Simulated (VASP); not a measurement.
Computed with PBE GGA, VASP's PBE PAW potentials (set 64) (plane waves; VASP).

The input files of a VASP run:

**INCAR**
```
GGA = PE
LDIPOL = T
ENCUT = 450
PREC = Normal
NELM = 100
LVHAR = T
LWAVE = F
LASPH = T
DIPOL = 0.5 0.5 0.5
IDIPOL = 3
SYSTEM = GaN(100) slab
LMAXMIX = 4   ! l cut-off of mixed one-centre charges
EDIFF = 1E-6   ! SCF stop (eV)
LCHARG = F
NELMIN = 4
SIGMA = 0.05
LORBIT = 11
ALGO = Normal   ! blocked Davidson
LREAL = F
ISMEAR = 0
```

POSCAR:
```
GaN(100) slab
1
    5.2405982398     0.0000000000     0.0000000000
    0.0000000000     3.2196550542     0.0000000000
    0.0000000000     0.0000000000    26.2926559483
Ga N
8 8
Direct
  0.0278626087   0.0000000000   0.6662203107
  0.4925055664   0.5000000000   0.6457286161
  0.0010432523   0.5000000000   0.5688259287
  0.4960699688   0.0000000000   0.5365251786
  0.9960699688   0.0000000000   0.4634748214
  0.5010432523   0.5000000000   0.4311740713
  0.9925055664   0.5000000000   0.3542713839
  0.5278626087   0.0000000000   0.3337796893
  0.3730252255   0.0000000000   0.6762913645
  0.8683593104   0.5000000000   0.6423247573
  0.3753569230   0.5000000000   0.5709398517
  0.8737771450   0.0000000000   0.5353180884
  0.3737771450   0.0000000000   0.4646819116
  0.8753569230   0.5000000000   0.4290601483
  0.3683593104   0.5000000000   0.3576752427
  0.8730252255   0.0000000000   0.3237086355
```

**KPOINTS**
```
Automatic mesh
0
Gamma
4 6 1
0 0 0
```

POTCAR, in this order: Ga_d N (PBE.64 set). Program: vasp_std. Read from the step before: WAVECAR.

The resulting files:

OUTCAR:
```
 ion  position               nearest neighbor table
   1  0.028  0.000  0.666-   9 1.83  10 1.92  10 1.92
   2  0.493  0.500  0.646-   9 1.91   9 1.91  10 1.97  11 2.06
   3  0.001  0.500  0.569-  12 1.95  12 1.95  11 1.96  10 2.05
   4  0.496  0.000  0.537-  11 1.95  11 1.95  12 1.98  13 1.99
   5  0.996  0.000  0.463-  14 1.95  14 1.95  13 1.98  12 1.99
   6  0.501  0.500  0.431-  13 1.95  13 1.95  14 1.96  15 2.05
   7  0.993  0.500  0.354-  16 1.91  16 1.91  15 1.97  14 2.06
   8  0.528  0.000  0.334-  16 1.83  15 1.92  15 1.92
   9  0.373  0.000  0.676-   1 1.83   2 1.91   2 1.91
  10  0.868  0.500  0.642-   1 1.92   1 1.92   2 1.97   3 2.05
  11  0.375  0.500  0.571-   4 1.95   4 1.95   3 1.96   2 2.06
  12  0.874  0.000  0.535-   3 1.95   3 1.95   4 1.98   5 1.99
  13  0.374  0.000  0.465-   6 1.95   6 1.95   5 1.98   4 1.99
  14  0.875  0.500  0.429-   5 1.95   5 1.95   6 1.96   7 2.06
  15  0.368  0.500  0.358-   8 1.92   8 1.92   7 1.97   6 2.05
  16  0.873  0.000  0.324-   8 1.83   7 1.91   7 1.91
  LATTYP: Found a simple orthorhombic cell.
 ALAT       =     3.2196550542
 B/A-ratio  =     1.6276893492
 C/A-ratio  =     8.1662959248
 Subroutine PRICEL returns:
 Original cell was already a primitive cell.
 Subroutine GETGRP returns: Found  4 space group operations
The static configuration has the point symmetry C_1h.
 The point group associated with its full space group is C_2v.
The dynamic configuration has the point symmetry C_1h.
 Subroutine INISYM returns: Found  4 space group operations
 Subroutine IBZKPT returns following result:
 Found     12 irreducible k-points:

 Following reciprocal coordinates:
            Coordinates               Weight
  0.000000  0.000000  0.000000      1.000000
  0.250000  0.000000  0.000000      2.000000
  0.500000  0.000000  0.000000      1.000000
  0.000000  0.166667  0.000000      2.000000
  0.250000  0.166667  0.000000      4.000000
  0.500000  0.166667  0.000000      2.000000
  0.000000  0.333333  0.000000      2.000000
...
```

**OSZICAR**
```
       N       E                     dE             d eps       ncg     rms          rms(c)
DAV:   1    -0.940396220174E+02   -0.94040E+02   -0.58809E-05  2764   0.913E-02    0.592E-03
DAV:   2    -0.940396208960E+02    0.11213E-05   -0.20921E-05  2408   0.568E-02    0.323E-03
DAV:   3    -0.940396208979E+02   -0.19027E-08   -0.96732E-06  2706   0.227E-02    0.219E-03
DAV:   4    -0.940396208336E+02    0.64389E-07   -0.10955E-06  1368   0.151E-02
   1 F= -.94039621E+02 E0= -.94039621E+02  d E =-.547619E-11
```

OUTCAR:
```
------------------------ aborting loop because EDIFF is reached ----------------------------------------
  FORCE on cell =-STRESS in cart. coord.  units (eV):
  Direction    XX          YY          ZZ          XY          YZ          ZX
  --------------------------------------------------------------------------------------
  Total        1.4898911      2.0914194     -1.2913369      0.0000000      0.0000000      0.0000000
  in kB        5.3807205      7.5531314     -4.6636448      0.0000000      0.0000000      0.0000000
  external PRESSURE =       2.7567357 kB  Pullay stress =       0.0000000 kB
  volume of cell :      443.63
      direct lattice vectors                 reciprocal lattice vectors
     5.240598240  0.000000000  0.000000000     0.190817909  0.000000000  0.000000000
     0.000000000  3.219655054  0.000000000     0.000000000  0.310592279  0.000000000
     0.000000000  0.000000000 26.292655948     0.000000000  0.000000000  0.038033434
 POSITION                                       TOTAL-FORCE (eV/Angst)
 -----------------------------------------------------------------------------------
      0.14602      0.00000     17.51670         0.015565      0.000000      0.004694
      2.58102      1.60983     16.97792         0.005092      0.000000     -0.010850
      0.00547      1.60983     14.95594        -0.004012      0.000000     -0.002383
      2.59970      0.00000     14.10667        -0.010614      0.000000     -0.000965
      5.22000      0.00000     12.18598        -0.010614      0.000000      0.000965
      2.62577      1.60983     11.33671        -0.004012      0.000000      0.002383
      5.20132      1.60983      9.31474         0.005092      0.000000      0.010850
      2.76632      0.00000      8.77595         0.015565      0.000000     -0.004694
      1.95488      0.00000     17.78150        -0.002780      0.000000     -0.008668
      4.55072      1.60983     16.88842        -0.000544      0.000000      0.000700
      1.96709      1.60983     15.01153         0.004270      0.000000     -0.014431
      4.57911      0.00000     14.07493        -0.006977      0.000000      0.004562
      1.95882      0.00000     12.21772        -0.006977      0.000000     -0.004562
      4.58739      1.60983     11.28113         0.004270      0.000000      0.014431
      1.93042      1.60983      9.40423        -0.000544      0.000000     -0.000700
      4.57517      0.00000      8.51116        -0.002780      0.000000      0.008668
 -----------------------------------------------------------------------------------
    total drift:                                0.004552      0.000000     -0.000130
  FREE ENERGIE OF THE ION-ELECTRON SYSTEM (eV)
  ---------------------------------------------------
  free  energy   TOTEN  =       -94.0396208336 eV

  energy  without entropy=      -94.0396208335  energy(sigma->0) =      -94.03962083

 total charge

# of ion       s       p       d       tot
------------------------------------------
    1        0.853   0.858  10.144  11.855
    2        0.787   0.873  10.175  11.835
    3        0.786   0.856  10.156  11.798
    4        0.784   0.863  10.162  11.809
    5        0.784   0.863  10.162  11.809
    6        0.786   0.856  10.156  11.798
    7        0.787   0.873  10.175  11.835
    8        0.853   0.858  10.144  11.855
    9        1.246   2.452   0.000   3.698
   10        1.238   2.473   0.000   3.711
   11        1.235   2.474   0.000   3.709
   12        1.232   2.483   0.000   3.715
   13        1.232   2.483   0.000   3.715
   14        1.235   2.474   0.000   3.709
   15        1.238   2.473   0.000   3.711
   16        1.246   2.452   0.000   3.698
--------------------------------------------------
tot         16.323  26.665  81.274 124.262
```
(Selected blocks of OUTCAR.)

At this cut-off the stress carries a Pulay error, which pulls relaxed volumes low.

The cell is a thin slab with vacuum, built from GaN (wurtzite): (100) face.
